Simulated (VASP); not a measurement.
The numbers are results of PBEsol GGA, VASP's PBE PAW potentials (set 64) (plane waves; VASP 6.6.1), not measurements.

A VASP calculation is set up with these files.

**POSCAR**
```
Li2Se
1
    0.0000000000     2.9743136798     2.9743136798
    2.9743136798     0.0000000000     2.9743136798
    2.9743136798     2.9743136798     0.0000000000
Li Se
2 1
Direct
  0.2500000000   0.2500000000   0.2500000000
  0.7500000000   0.7500000000   0.7500000000
  0.0000000000   0.0000000000   0.0000000000
```

### INCAR
```
ALGO = Normal
EDIFF = 1E-7
ENCUT = 520
GGA = PS
ISIF = 2
ISMEAR = -5
LASPH = .True.
LCHARG = .True.
LMAXMIX = 4
LORBIT = 11
LREAL = .False.
LWAVE = .False.
NEDOS = 601
NELM = 100
PREC = Accurate
SYSTEM = Li2Se
```

**KPOINTS**
```
Automatic mesh
0
Gamma
9 9 9
0 0 0
```

POTCAR, in this order: Li_sv Se (PBE.64 set). Program: vasp_std.

Output of the run:

File OSZICAR:
```
       N       E                     dE             d eps       ncg     rms          rms(c)
DAV:   1     0.376833514806E+02    0.37683E+02   -0.58773E+03   700   0.118E+03
DAV:   2    -0.574287026279E+01   -0.43426E+02   -0.41653E+02   846   0.185E+02
DAV:   3    -0.115659154273E+02   -0.58230E+01   -0.58069E+01  1252   0.541E+01
DAV:   4    -0.117623651541E+02   -0.19645E+00   -0.19624E+00  1040   0.118E+01
DAV:   5    -0.117658346113E+02   -0.34695E-02   -0.34687E-02  1034   0.135E+00    0.276E+00
DAV:   6    -0.115808617049E+02    0.18497E+00   -0.30767E-01   756   0.244E+00    0.169E+00
DAV:   7    -0.115564891340E+02    0.24373E-01   -0.14731E-01   960   0.186E+00    0.683E-01
DAV:   8    -0.115595876065E+02   -0.30985E-02   -0.17624E-02   934   0.987E-01    0.190E-01
DAV:   9    -0.115595497226E+02    0.37884E-04   -0.12376E-03   962   0.195E-01    0.948E-02
DAV:  10    -0.115597012554E+02   -0.15153E-03   -0.24176E-04   778   0.114E-01    0.334E-02
DAV:  11    -0.115597024852E+02   -0.12299E-05   -0.13579E-05   978   0.340E-02    0.135E-02
DAV:  12    -0.115597040505E+02   -0.15652E-05   -0.31802E-06   780   0.138E-02    0.317E-03
DAV:  13    -0.115597039774E+02    0.73040E-07   -0.35245E-07  1000   0.564E-03
   1 F= -.11559704E+02 E0= -.11559704E+02  d E =0.000000E+00
```

File OUTCAR:
```
------------------------ aborting loop because EDIFF is reached ----------------------------------------
  FORCE on cell =-STRESS in cart. coord.  units (eV):
  Direction    XX          YY          ZZ          XY          YZ          ZX
  --------------------------------------------------------------------------------------
  Total       -0.0076947     -0.0076947     -0.0076947      0.0000000      0.0000000      0.0000000
  in kB       -0.2342670     -0.2342670     -0.2342670      0.0000000      0.0000000      0.0000000
  external PRESSURE =      -0.2342670 kB  Pullay stress =       0.0000000 kB
  volume of cell :       52.62
      direct lattice vectors                 reciprocal lattice vectors
     0.000000000  2.974313680  2.974313680    -0.168106008  0.168106008  0.168106008
     2.974313680  0.000000000  2.974313680     0.168106008 -0.168106008  0.168106008
     2.974313680  2.974313680  0.000000000     0.168106008  0.168106008 -0.168106008
 POSITION                                       TOTAL-FORCE (eV/Angst)
 -----------------------------------------------------------------------------------
      1.48716      1.48716      1.48716         0.000000      0.000000      0.000000
      4.46147      4.46147      4.46147        -0.000000     -0.000000     -0.000000
      0.00000      0.00000      0.00000         0.000000      0.000000     -0.000000
 -----------------------------------------------------------------------------------
    total drift:                                0.000000     -0.000000      0.000000
  FREE ENERGIE OF THE ION-ELECTRON SYSTEM (eV)
  ---------------------------------------------------
  free  energy   TOTEN  =       -11.5597039774 eV

  energy  without entropy=      -11.5597039774  energy(sigma->0) =      -11.55970398

 total charge

# of ion       s       p       d       tot
------------------------------------------
    1        2.020   0.061   0.000   2.081
    2        2.020   0.061   0.000   2.081
    3        1.422   2.500   0.004   3.927
--------------------------------------------------
tot          5.462   2.623   0.004   8.089
```
(Selected blocks of OUTCAR.)

### OUTCAR
```
 val. band max:        1.0819632686   @ k =   0.0000   0.0000   0.0000

 cond. band min:       3.9758402652   @ k =   0.4444   0.4444   0.0000


 Fermi energy:         1.1155409815

 k-point     1 :       0.0000    0.0000    0.0000
  band No.  band energies     occupation
      1     -42.9034      2.00000
      2     -42.8742      2.00000
      3     -10.4015      2.00000
      4       1.0820      2.00000
      5       1.0820      2.00000
      6       1.0820      2.00000
      7       4.4451      0.00000
      8       6.6595      0.00000
      9       6.6595      0.00000
     10       6.6595      0.00000

 k-point     2 :       0.1111    0.0000    0.0000
  band No.  band energies     occupation
      1     -42.9024      2.00000
      2     -42.8751      2.00000
      3     -10.3607      2.00000
      4       0.5165      2.00000
      5       1.0035      2.00000
      6       1.0035      2.00000
      7       4.8654      0.00000
      8       6.8516      0.00000
      9       6.8516      0.00000
     10       6.9701      0.00000

 k-point     3 :       0.2222    0.0000    0.0000
  band No.  band energies     occupation
      1     -42.8997      2.00000
      2     -42.8774      2.00000
      3     -10.2527      2.00000
      4      -0.5122      2.00000
      5       0.8245      2.00000
      6       0.8245      2.00000
      7       5.4790      0.00000
      8       7.1742      0.00000
      9       7.1742      0.00000
     10       7.7653      0.00000

 k-point     4 :       0.3333    0.0000    0.0000
  band No.  band energies     occupation
      1     -42.8956      2.00000
      2     -42.8812      2.00000
      3     -10.1205      2.00000
      4      -1.3936      2.00000
      5       0.6474      2.00000
      6       0.6474      2.00000
      7       5.9312      0.00000
      8       7.1610      0.00000
      9       7.1610      0.00000
     10       8.5333      0.00000

 k-point     5 :       0.4444    0.0000    0.0000
...
```

The compound is Li2Se in the antifluorite structure. It was relaxed first.
